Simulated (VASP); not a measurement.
Level of theory: PBEsol GGA, VASP's PBE PAW potentials (set 64) (plane waves; VASP 6.6.1).

VASP input:

**INCAR**
```
ALGO = Normal
EDIFF = 1E-7
ENCUT = 400
GGA = PS
ICHARG = 11
ISMEAR = 0
LASPH = .TRUE.
LCHARG = .FALSE.
LMAXMIX = 4
LORBIT = 11
LREAL = .FALSE.
LWAVE = .FALSE.
NELM = 100
PREC = Accurate
SIGMA = 0.05
SYSTEM = BaAl4
```

POSCAR:
```
BaAl4
1
   -2.2651478423     2.2651478423     5.6186312890
    2.2651478423    -2.2651478423     5.6186312890
    2.2651478423     2.2651478423    -5.6186312890
Ba Al
1 4
Direct
  0.0000000000   0.0000000000   0.0000000000
  0.7500000000   0.2500000000   0.5000000000
  0.2500000000   0.7500000000   0.5000000000
  0.3814895722   0.3814895722   0.0000000000
  0.6185104278   0.6185104278   1.0000000000
```

### KPOINTS
```
k-points along high-symmetry lines
10
Line-mode
Reciprocal
  0.000000   0.000000   0.000000 ! GAMMA
  0.000000   0.000000   0.500000 ! X

  0.000000   0.000000   0.500000 ! X
  0.250000   0.250000   0.250000 ! P

  0.250000   0.250000   0.250000 ! P
  0.000000   0.500000   0.000000 ! N

  0.000000   0.500000   0.000000 ! N
  0.000000   0.000000   0.000000 ! GAMMA

  0.000000   0.000000   0.000000 ! GAMMA
  0.500000   0.500000  -0.500000 ! M

  0.500000   0.500000  -0.500000 ! M
  0.291638   0.708362  -0.291638 ! S

 -0.291638   0.291638   0.291638 ! S_0
  0.000000   0.000000   0.000000 ! GAMMA

  0.000000   0.000000   0.500000 ! X
 -0.083276   0.083276   0.500000 ! R

  0.500000   0.500000  -0.083276 ! G
  0.500000   0.500000  -0.500000 ! M
```

POTCAR, in this order: Ba_sv Al (PBE.64 set). Program: vasp_std. Read from the step before: CHGCAR.

The run wrote:

File OSZICAR:
```
       N       E                     dE             d eps       ncg     rms          rms(c)
DAV:   1     0.674825814130E+02    0.67483E+02   -0.74828E+03  2700   0.985E+02
DAV:   2    -0.149460624756E+02   -0.82429E+02   -0.80721E+02  3983   0.155E+02
DAV:   3    -0.195796603494E+02   -0.46336E+01   -0.45804E+01  3565   0.386E+01
DAV:   4    -0.196705918048E+02   -0.90931E-01   -0.90884E-01  3866   0.606E+00
DAV:   5    -0.196724969246E+02   -0.19051E-02   -0.19051E-02  3903   0.638E-01
DAV:   6    -0.196725066271E+02   -0.97025E-05   -0.97019E-05  3882   0.532E-02
DAV:   7    -0.196725067117E+02   -0.84553E-07   -0.84382E-07  3809   0.444E-03
   1 F= -.19672507E+02 E0= -.19670992E+02  d E =-.302979E-02
```

**OUTCAR**
```
 val. band max:        5.1554921431   @ k =   0.0000   0.4444   0.0000

 cond. band min:       5.1709823054   @ k =   0.4305   0.5695  -0.4305



 k-point     1 :       0.0000    0.0000    0.0000
  band No.  band energies     occupation
      1     -22.3520      2.00000
      2      -7.7914      2.00000
      3      -7.5721      2.00000
      4      -7.5721      2.00000
      5      -3.7107      2.00000
      6       1.0754      2.00000
      7       1.1408      2.00000
      8       2.9183      2.00000
      9       2.9183      2.00000
     10       3.6631      2.00000
     11       4.6249      2.00000
     12       5.9590      0.00000
     13       5.9590      0.00000
     14       6.2450      0.00000
     15       8.1281      0.00000

 k-point     2 :       0.0000    0.0000    0.0556
  band No.  band energies     occupation
      1     -22.3510      2.00000
      2      -7.7883      2.00000
      3      -7.5873      2.00000
      4      -7.5806      2.00000
      5      -3.6548      2.00000
      6       1.0043      2.00000
      7       1.1866      2.00000
      8       2.4798      2.00000
      9       2.9836      2.00000
     10       4.1813      2.00000
     11       4.5307      2.00000
     12       5.5948      0.00000
     13       6.1431      0.00000
     14       6.3046      0.00000
     15       8.2769      0.00000

 k-point     3 :       0.0000    0.0000    0.1111
  band No.  band energies     occupation
      1     -22.3484      2.00000
      2      -7.7797      2.00000
      3      -7.6281      2.00000
      4      -7.6051      2.00000
      5      -3.4920      2.00000
      6       0.8349      2.00000
      7       1.3060      2.00000
      8       1.8773      2.00000
      9       3.1249      2.00000
     10       4.3424      2.00000
     11       4.8821      2.00000
     12       5.0224      1.99997
     13       6.4982      0.00000
     14       6.5974      0.00000
     15       8.3446      0.00000

...
```

The density is held fixed in this step, so its total energy and stress have no physical meaning. Unless said otherwise, spin-orbit coupling is left out, though it shifts the bands of the heavy elements here.

The compound is BaAl4 in the sg139 structure. It was relaxed first.
